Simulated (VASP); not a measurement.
Input:

```xyz
48
Lattice="13.2711 0.0000 0.0000 -6.6355 11.4931 0.0000 0.0000 0.0000 17.6891" Properties=species:S:1:pos:R:3 pbc="T T T"
Mo     0.0000     0.0000    17.6891
Mo    -1.6589     2.8733    17.6891
Mo    -3.3178     5.7466    17.6891
Mo    -4.9767     8.6198    17.6891
Mo     3.3178     0.0000    17.6891
Mo     1.6589     2.8733    17.6891
Mo     0.0000     5.7466    17.6891
Mo    -1.6589     8.6198    17.6891
Mo     6.6355     0.0000    17.6891
Mo     4.9767     2.8733    17.6891
Mo     3.3178     5.7466    17.6891
Mo     1.6589     8.6198    17.6891
Mo     9.9533     0.0000    17.6891
Mo     8.2944     2.8733    17.6891
Mo     6.6355     5.7466    17.6891
Mo     4.9767     8.6198    17.6891
Se     0.0000     1.9155     1.6669
Se     0.0000     1.9155    16.0222
Se    -1.6589     4.7888     1.6669
Se    -1.6589     4.7888    16.0222
Se    -3.3178     7.6621     1.6669
Se    -3.3178     7.6621    16.0222
Se    -4.9767    10.5354     1.6669
Se    -4.9767    10.5354    16.0222
Se     3.3178     1.9155     1.6669
Se     3.3178     1.9155    16.0222
Se     1.6589     4.7888     1.6669
Se     1.6589     4.7888    16.0222
Se     0.0000     7.6621     1.6669
Se     0.0000     7.6621    16.0222
Se    -1.6589    10.5354     1.6669
Se    -1.6589    10.5354    16.0222
Se     6.6355     1.9155     1.6669
Se     6.6355     1.9155    16.0222
Se     4.9767     4.7888     1.6669
Se     4.9767     4.7888    16.0222
Se     3.3178     7.6621     1.6669
Se     3.3178     7.6621    16.0222
Se     1.6589    10.5354     1.6669
Se     1.6589    10.5354    16.0222
Se     9.9533     1.9155     1.6669
Se     9.9533     1.9155    16.0222
Se     8.2944     4.7888     1.6669
Se     8.2944     4.7888    16.0222
Se     6.6355     7.6621     1.6669
Se     6.6355     7.6621    16.0222
Se     4.9767    10.5354     1.6669
Se     4.9767    10.5354    16.0222
```

Level of theory: PBE GGA, VASP's PBE PAW potentials (set 64) (plane waves; VASP). Settings: PREC = Normal, LREAL = Auto, 400 eV cut-off, 1×1×1 Γ-centred mesh, Gaussian smearing of 0.050 eV, potentials Mo Se.

The supercell is sampled at Γ alone, which is coarse: total energies, pressure and levels can be off, energies of defects by several tenths of an eV.

What does the run give for the energy per atom (σ→0)?

| Quantity | Value |
|---|---|
| energy per atom (σ→0) | -6.677 eV/atom |

The absolute energy has meaning only against runs of the same code, potentials and settings.

The cell is a supercell, built from a database entry that may be metastable or hypothetical.
